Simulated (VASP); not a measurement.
# Nb(111): what the settings do to the level below the vacuum, part 5 of 5

Wanted: the error that each setting leaves in the work function or ionisation potential of Nb(111).

VASP 6.6.1, plane waves and PAW; the level of theory is named at each step.

So far, highest filled level below the vacuum (eV): step 2 (the base run, PBE) 3.37; step 12 (a lower cutoff, ENCUT 280, PBE) 3.37; step 13 (another smearing width, SIGMA 0.02, PBE) 3.37; step 14 (another smearing width, SIGMA 0.4, PBE) 3.41; step 16 (another level, functional LDA, disp none) 3.65.

## (17) Another level, functional PBEsol, disp none

This step: PBEsol; plane waves and PAW (Nb_pv) (VASP 6.6.1).

Contents of INCAR:

```
SYSTEM = Nb
PREC = Normal
ENCUT = 350
EDIFF = 1E-06
NELM = 120
ISMEAR = 1
SIGMA = 0.1
LREAL = .FALSE.
ALGO = Normal
GGA = PS
NBANDS = 75
LORBIT = 11
LWAVE = .FALSE.
LCHARG = .FALSE.
KPAR = 4
IDIPOL = 3
LDIPOL = .TRUE.
DIPOL = 0.5 0.5 0.5
LVHAR = .TRUE.
LVACPOTAV = .TRUE.
```

Contents of POSCAR:

```
Nb
1.0
    4.6669047558      0.0000000000      0.0000000000
    2.3334523779      4.0416580756      0.0000000000
    0.0000000000      0.0000000000     27.5262794416
Nb
11
Direct
    0.6666666667      0.6666666667      0.3269602788
    0.0000000000      0.0000000000      0.3615682230
    0.3333333333      0.3333333333      0.3961761673
    0.6666666667      0.6666666667      0.4307841115
    0.0000000000      0.0000000000      0.4653920558
    0.3333333333      0.3333333333      0.5000000000
    0.6666666667      0.6666666667      0.5346079442
    0.0000000000      0.0000000000      0.5692158885
    0.3333333333      0.3333333333      0.6038238327
    0.6666666667      0.6666666667      0.6384317770
    0.0000000000      0.0000000000      0.6730397212
```

Contents of KPOINTS:

```
Automatic mesh
0
Gamma
6 6 1
0 0 0
```

PAW data sets: Nb_pv (PBE family, release 64).

The run is started by

```
mpirun -np 4 vasp_std
```

Log:

```text
[banner, memory and clock lines left out]
running    4 mpi-ranks, on    1 nodes
[...]
[... a notice as in an earlier step ...]

 LDA part: xc-table for (Slater+PW92), standard interpolation
 POSCAR, INCAR and KPOINTS ok, starting setup
[...]
entering main loop
       N       E                     dE             d eps       ncg     rms          rms(c)
DAV:   1     0.118052333735E+04    0.11805E+04   -0.53369E+04  1386   0.111E+03
DAV:   2    -0.264662667750E+02   -0.12070E+04   -0.11676E+04  1137   0.616E+02
DAV:   3    -0.118806628095E+03   -0.92340E+02   -0.87548E+02  1644   0.140E+02
DAV:   4    -0.125942198731E+03   -0.71356E+01   -0.69096E+01  1580   0.401E+01
[...]
DAV:  32    -0.112022413457E+03   -0.56544E-05   -0.31943E-07   796   0.373E-03    0.290E-03
DAV:  33    -0.112022418217E+03   -0.47608E-05   -0.65514E-07   876   0.355E-03    0.332E-03
DAV:  34    -0.112022418398E+03   -0.18095E-06   -0.13436E-07   748   0.272E-03
 [... a notice as in an earlier step ...]

   1 F= -.11202242E+03 E0= -.11202301E+03  d E =0.178924E-02
```

It took 51 s on 4 MPI ranks of Intel Xeon 6975P-C (Granite Rapids), shared host; peak memory 1.2 GiB.

OUTCAR, selected parts (step 17):

```text
  Total      -12.6566769    -12.6566769    -12.4369704      0.0000000      0.0000000      0.0000000
  in kB      -39.0565840    -39.0565840    -38.3786030      0.0000000      0.0000000      0.0000000
  external PRESSURE =     -38.8305903 kB  Pullay stress =       0.0000000 kB

 POSITION                                       TOTAL-FORCE (eV/Angst)
 -----------------------------------------------------------------------------------
      4.66690      2.69444      9.00000         0.000000      0.000000      1.927914
      0.00000      0.00000      9.95263        -0.000000     -0.000000      0.302582
      2.33345      1.34722     10.90526         0.000000     -0.000000     -0.994691
      4.66690      2.69444     11.85788         0.000000      0.000000     -0.519853
      0.00000      0.00000     12.81051        -0.000000     -0.000000     -0.411264
      2.33345      1.34722     13.76314         0.000000      0.000000      0.000000
      4.66690      2.69444     14.71577         0.000000      0.000000      0.411264
      0.00000      0.00000     15.66840         0.000000      0.000000      0.519853
      2.33345      1.34722     16.62102        -0.000000      0.000000      0.994691
      4.66690      2.69444     17.57365         0.000000      0.000000     -0.302582
      0.00000      0.00000     18.52628        -0.000000     -0.000000     -1.927914
 -----------------------------------------------------------------------------------
    total drift:                               -0.000000     -0.000000     -0.000000

  FREE ENERGIE OF THE ION-ELECTRON SYSTEM (eV)
  ---------------------------------------------------
  free  energy   TOTEN  =      -112.0224183984 eV

  energy  without entropy=     -112.0242076432  energy(sigma->0) =     -112.02301481

[... 2 parts as in an earlier step ...]

[... 1 further part left out ...]
[key lines of the parts left out:]
E-fermi :  -0.1928
```

The PAW data sets were made with PBE, which is usual practice but a small mismatch for other functionals.

Against the base run its depth below the vacuum changes by +0.08 eV.

## (18) Another level, functional RPBE, disp none

This step: RPBE; plane waves and PAW (Nb_pv) (VASP 6.6.1).

INCAR, as its differences from that of step 17:

```diff
@@ -9,3 +9,3 @@
 ALGO = Normal
-GGA = PS
+GGA = RP
 NBANDS = 75
```

POSCAR is that of step 17.

KPOINTS is that of step 17.

The run is started by

```
mpirun -np 4 vasp_std
```

Log:

```text
[... set-up lines as in an earlier step ...]
 entering main loop
       N       E                     dE             d eps       ncg     rms          rms(c)
DAV:   1     0.119145989952E+04    0.11915E+04   -0.53402E+04  1378   0.111E+03
DAV:   2    -0.939632977556E+01   -0.12009E+04   -0.11591E+04  1129   0.616E+02
DAV:   3    -0.104610081241E+03   -0.95214E+02   -0.90101E+02  1652   0.139E+02
DAV:   4    -0.111962294110E+03   -0.73522E+01   -0.71085E+01  1556   0.407E+01
[...]
DAV:  36    -0.995516196880E+02    0.33365E-05   -0.60410E-07   804   0.532E-03    0.948E-01
DAV:  37    -0.995515974819E+02    0.22206E-04   -0.12867E-06   900   0.806E-03    0.934E-01
DAV:  38    -0.995515978059E+02   -0.32405E-06   -0.11176E-06   828   0.523E-03
 [... a notice as in an earlier step ...]

   1 F= -.99551598E+02 E0= -.99552697E+02  d E =0.329820E-02
```

Wall time 58 s (4 MPI ranks); peak memory 1.2 GiB; 3.8 min of CPU time.

From OUTCAR (step 18):

```text
  Total       -2.5859467     -2.5859467     -3.3257421      0.0000000     -0.0000000     -0.0000000
  in kB       -7.9798391     -7.9798391    -10.2627355      0.0000000     -0.0000000     -0.0000000
  external PRESSURE =      -8.7408046 kB  Pullay stress =       0.0000000 kB

 POSITION                                       TOTAL-FORCE (eV/Angst)
 -----------------------------------------------------------------------------------
      4.66690      2.69444      9.00000        -0.000000     -0.000000      1.325919
      0.00000      0.00000      9.95263         0.000000      0.000000      0.039879
      2.33345      1.34722     10.90526        -0.000000     -0.000000     -1.127176
      4.66690      2.69444     11.85788        -0.000000     -0.000000     -0.504804
      0.00000      0.00000     12.81051        -0.000000     -0.000000     -0.406492
      2.33345      1.34722     13.76314        -0.000000     -0.000000     -0.000000
      4.66690      2.69444     14.71577         0.000000     -0.000000      0.406492
      0.00000      0.00000     15.66840         0.000000     -0.000000      0.504804
      2.33345      1.34722     16.62102        -0.000000      0.000000      1.127176
      4.66690      2.69444     17.57365        -0.000000     -0.000000     -0.039879
      0.00000      0.00000     18.52628        -0.000000      0.000000     -1.325919
 -----------------------------------------------------------------------------------
    total drift:                               -0.000000     -0.000000     -0.000000

  FREE ENERGIE OF THE ION-ELECTRON SYSTEM (eV)
  ---------------------------------------------------
  free  energy   TOTEN  =       -99.5515978059 eV

  energy  without entropy=      -99.5548960047  energy(sigma->0) =      -99.55269721

[... 2 parts as in an earlier step ...]

[... 1 further part left out ...]
[key lines of the parts left out:]
E-fermi :   0.0282
```

Against the base run its depth below the vacuum changes by -0.15 eV.

EDIFF was met while the residual of the charge density, rms(c), still stood at 0.09, so the density had not settled and the numbers of this run are doubtful.

## (19) Another level, functional optB88-vdW, disp nonlocal

This step: optB88-vdW; plane waves and PAW (Nb_pv) (VASP 6.6.1).

INCAR, as its differences from that of step 18:

```diff
@@ -9,3 +9,8 @@
 ALGO = Normal
-GGA = RP
+GGA = BO
+AGGAC = 0
+LUSE_VDW = .TRUE.
+PARAM1 = 0.1833333333
+PARAM2 = 0.22
+LASPH = .TRUE.
 NBANDS = 75
```

POSCAR is that of step 18.

KPOINTS is that of step 18.

The run is started by

```
mpirun -np 4 vasp_std
```

Log:

```text
[banner, memory and clock lines left out]
running    4 mpi-ranks, on    1 nodes
[...]
|                                                                             |
|               ----> ADVICE to this user running VASP <----                  |
|                                                                             |
|     You have switched on vdW-DFT.                                           |
|     This routine was written and supplied by Jiri Klimes. We recommend      |
|     that you carefully read and cite the following publications:            |
|       J. Klimes, D.R. Bowler, A. Michelides                                 |
|          J. Phys.: Cond Matt. 22 022201 (2010)                              |
|       J. Klimes, D.R. Bowler, A. Michelides                                 |
|          Phys. Rev. B. 83, 195131 (2011)                                    |
|     and references therein.                                                 |
|                                                                             |

 [... a notice as in an earlier step ...]

 LDA part: xc-table for (Slater+PW92), standard interpolation
 POSCAR, INCAR and KPOINTS ok, starting setup
[...]
entering main loop
       N       E                     dE             d eps       ncg     rms          rms(c)
DAV:   1     0.120440572625E+04    0.12044E+04   -0.53123E+04  1378   0.111E+03
DAV:   2     0.185954645740E+02   -0.11858E+04   -0.11430E+04  1118   0.612E+02
DAV:   3    -0.782824908098E+02   -0.96878E+02   -0.91687E+02  1668   0.138E+02
DAV:   4    -0.859131969928E+02   -0.76307E+01   -0.73762E+01  1532   0.410E+01
[...]
DAV:  68    -0.740060122775E+02    0.72324E-05   -0.21067E-05   974   0.203E-02    0.154E-03
DAV:  69    -0.740060055542E+02    0.67233E-05   -0.21107E-05   974   0.214E-02    0.165E-03
DAV:  70    -0.740060046881E+02    0.86606E-06   -0.48192E-06   942   0.137E-02
 [... a notice as in an earlier step ...]

   1 F= -.74006005E+02 E0= -.74007666E+02  d E =0.498424E-02
```

Wall time 7.8 min (4 MPI ranks); peak memory 2.8 GiB.

Parts of OUTCAR (step 19):

```text
  Total       -6.5058295     -6.5058295     -6.7663750      0.0000000     -0.0000000      0.0000000
  in kB      -20.0760024    -20.0760024    -20.8800061      0.0000000     -0.0000000      0.0000000
  external PRESSURE =     -20.3440036 kB  Pullay stress =       0.0000000 kB

 POSITION                                       TOTAL-FORCE (eV/Angst)
 -----------------------------------------------------------------------------------
      4.66690      2.69444      9.00000        -0.000000      0.000000      1.557480
      0.00000      0.00000      9.95263        -0.000000      0.000000      0.038532
      2.33345      1.34722     10.90526         0.000000     -0.000000     -1.027882
      4.66690      2.69444     11.85788         0.000000      0.000000     -0.488723
      0.00000      0.00000     12.81051         0.000000      0.000000     -0.385622
      2.33345      1.34722     13.76314         0.000000      0.000000     -0.000000
      4.66690      2.69444     14.71577        -0.000000     -0.000000      0.385622
      0.00000      0.00000     15.66840         0.000000     -0.000000      0.488723
      2.33345      1.34722     16.62102        -0.000000      0.000000      1.027882
      4.66690      2.69444     17.57365         0.000000      0.000000     -0.038532
      0.00000      0.00000     18.52628         0.000000     -0.000000     -1.557480
 -----------------------------------------------------------------------------------
    total drift:                               -0.000001     -0.000001      0.000002

  FREE ENERGIE OF THE ION-ELECTRON SYSTEM (eV)
  ---------------------------------------------------
  free  energy   TOTEN  =       -74.0060046881 eV

  energy  without entropy=      -74.0109889234  energy(sigma->0) =      -74.00766610

[... 2 parts as in an earlier step ...]

[... 1 further part left out ...]
[key lines of the parts left out:]
E-fermi :  -0.2782
```

Against the base run its depth below the vacuum changes by +0.28 eV.

## (20) Another level, functional r2SCAN, disp none

This step: r2SCAN; plane waves and PAW (Nb_pv) (VASP 6.6.1).

INCAR, as its differences from that of step 19:

```diff
@@ -9,7 +9,3 @@
 ALGO = Normal
-GGA = BO
-AGGAC = 0
-LUSE_VDW = .TRUE.
-PARAM1 = 0.1833333333
-PARAM2 = 0.22
+METAGGA = R2SCAN
 LASPH = .TRUE.
```

POSCAR is that of step 19.

KPOINTS is that of step 19.

The run is started by

```
mpirun -np 4 vasp_std
```

Log:

```text
[banner, memory and clock lines left out]
running    4 mpi-ranks, on    1 nodes
[...]
[... a notice as in an earlier step ...]

 LDA part: xc-table for (None), standard interpolation
 POSCAR, INCAR and KPOINTS ok, starting setup
[...]
entering main loop
       N       E                     dE             d eps       ncg     rms          rms(c)
DAV:   1     0.103513871147E+04    0.10351E+04   -0.54040E+04  1386   0.112E+03
DAV:   2    -0.207131610498E+03   -0.12423E+04   -0.12029E+04  1153   0.629E+02
DAV:   3    -0.301406538993E+03   -0.94275E+02   -0.89284E+02  1628   0.144E+02
DAV:   4    -0.308539635973E+03   -0.71331E+01   -0.69055E+01  1556   0.403E+01
[...]
DAV:  33    -0.265386812835E+03   -0.36901E-05   -0.46039E-06   988   0.125E-02    0.179E-03
DAV:  34    -0.265386814400E+03   -0.15654E-05   -0.19512E-06   892   0.791E-03    0.386E-03
DAV:  35    -0.265386813429E+03    0.97099E-06   -0.70992E-07   812   0.604E-03
 [... a notice as in an earlier step ...]

   1 F= -.26538681E+03 E0= -.26538712E+03  d E =0.920707E-03
```

The job ended after 2.1 min (4 MPI ranks; peak memory 1.3 GiB).

From OUTCAR (step 20):

```text
  Total       -6.5697643     -6.5697643     -7.0919114     -0.0000000     -0.0000000      0.0000000
  in kB      -20.2732954    -20.2732954    -21.8845620     -0.0000000     -0.0000000      0.0000000
  external PRESSURE =     -20.8103843 kB  Pullay stress =       0.0000000 kB

 POSITION                                       TOTAL-FORCE (eV/Angst)
 -----------------------------------------------------------------------------------
      4.66690      2.69444      9.00000        -0.000000      0.000000      1.620271
      0.00000      0.00000      9.95263        -0.000000     -0.000000      0.103090
      2.33345      1.34722     10.90526        -0.000000     -0.000000     -1.169600
      4.66690      2.69444     11.85788        -0.000000      0.000000     -0.492224
      0.00000      0.00000     12.81051         0.000000     -0.000000     -0.413659
      2.33345      1.34722     13.76314        -0.000000      0.000000      0.000000
      4.66690      2.69444     14.71577        -0.000000      0.000000      0.413659
      0.00000      0.00000     15.66840         0.000000     -0.000000      0.492224
      2.33345      1.34722     16.62102         0.000000      0.000000      1.169600
      4.66690      2.69444     17.57365         0.000000      0.000000     -0.103090
      0.00000      0.00000     18.52628        -0.000000     -0.000000     -1.620271
 -----------------------------------------------------------------------------------
    total drift:                               -0.000000     -0.000000     -0.000000

  FREE ENERGIE OF THE ION-ELECTRON SYSTEM (eV)
  ---------------------------------------------------
  free  energy   TOTEN  =      -265.3868134291 eV

  energy  without entropy=     -265.3877341359  energy(sigma->0) =     -265.38712033

[... 2 parts as in an earlier step ...]

[... 1 further part left out ...]
[key lines of the parts left out:]
E-fermi :  -0.0863
```

Against the base run its depth below the vacuum changes by -0.04 eV.

## (21) Comparing the runs

Times are for 4 MPI ranks of Intel Xeon 6975P-C (Granite Rapids), shared host. The series side by side:

```csv
no.,functional,highest filled level below the vacuum (eV),time,memory (GiB)
1,LDA,3.647,46 s,1.1
2,PBEsol,3.442,51 s,1.2
3,RPBE,3.212,58 s,1.2
4,optB88-vdW,3.648,7.8 min,2.8
5,r2SCAN,3.328,2.1 min,1.3
```

## (22) All runs together

This step: slab, study of settings, base PBE; plane waves and PAW (VASP 6.6.1).

This step runs nothing: it gathers the runs above.

Numbers from this step:

```
highest filled level below the vacuum : 3.366 eV
```

Energies of other functionals are not comparable and are left out. All runs:

```
change from the base run  level below the vacuum (eV)  shift (eV)  energy change (meV/atom)  core seconds
                    base                        3.366           0                         0           232
              mesh 3 x 3                        3.205      -0.161                      -7.5            84
              mesh 3 x 3                        3.205      -0.161                      -7.5            92
              mesh 9 x 9                        3.394       0.028                      -2.4           308
              vacuum 5 A                            -           -                      -7.4          77.6
              vacuum 8 A                            -           -                       0.1           104
             vacuum 24 A                        3.365      -0.001                         0           284
           cutoff 210 eV                        3.352      -0.014                      19.6           108
           cutoff 280 eV                        3.366           0                      11.8           164
        smearing 0.02 eV                        3.368       0.002                      -0.4           228
         smearing 0.4 eV                        3.406        0.04                       0.2           216
                     LDA                        3.647       0.281                         -           184
                  PBEsol                        3.442       0.076                         -           204
                    RPBE                        3.212      -0.154                         -           232
              optB88-vdW                        3.648       0.282                         -          1880
                  r2SCAN                        3.328      -0.038                         -           508
```

## (23) What came out

```
highest filled level below the vacuum : 3.37 eV
```

What this shows: The base run puts the highest filled level 3.37 eV below the vacuum at the upper face. Among the meshes tried the largest shift is -0.16 eV (mesh 3 x 3, at 0.36 times the cost). The vacuum widths shift it by about 0.01 eV or less. Among the lower cutoffs the largest shift is -0.01 eV (cutoff 210 eV, at 0.47 times the cost). Among the smearing widths the largest shift is 0.04 eV (smearing 0.4 eV, at 0.93 times the cost). With vacuum 5 A and vacuum 8 A the program printed no vacuum level, so no level is given there, and the line on vacuum widths holds for the others alone. The functionals span 0.44 eV, from RPBE to optB88-vdW. In 1 of the runs the charge density had not settled when EDIFF was met, so its numbers are doubtful. The program warns that it found no field-free region at its default tolerance, also in runs whose level could not be checked against a flat part of the potential; that adds doubt to those levels. The thickness of the slab was not varied, and the small cell can't reconstruct. Costs come from a shared host, and the base run also writes a finer density of states, so small ratios mean little. All runs hold the atoms as cut and share one family of PAW data sets, so relaxation and each functional's own lattice are left out. LASPH is on in the runs with optB88-vdW and r2SCAN and off in those with LDA, PBE, PBEsol and RPBE, so these rows differ in more than the functional.

[Lines on the potential files, build, host, timing and source positions are cut from VASP's logs without a mark.]

[Logs are printed without paths, hosts, clocks, repeated set-up lines and the standing remarks that a program may print on its own settings, such as how far it seeks lower states.]

[Hosts, paths, dates, database ids (printed as entryN), source tags and the programs' standing remarks are cut or masked in the printed files.]

[In band tables of VASP the shares of atoms and orbitals are scaled to a sum of 1 inside the atoms' spheres.]

[Runs that stopped without an error message from VASP are left out.]
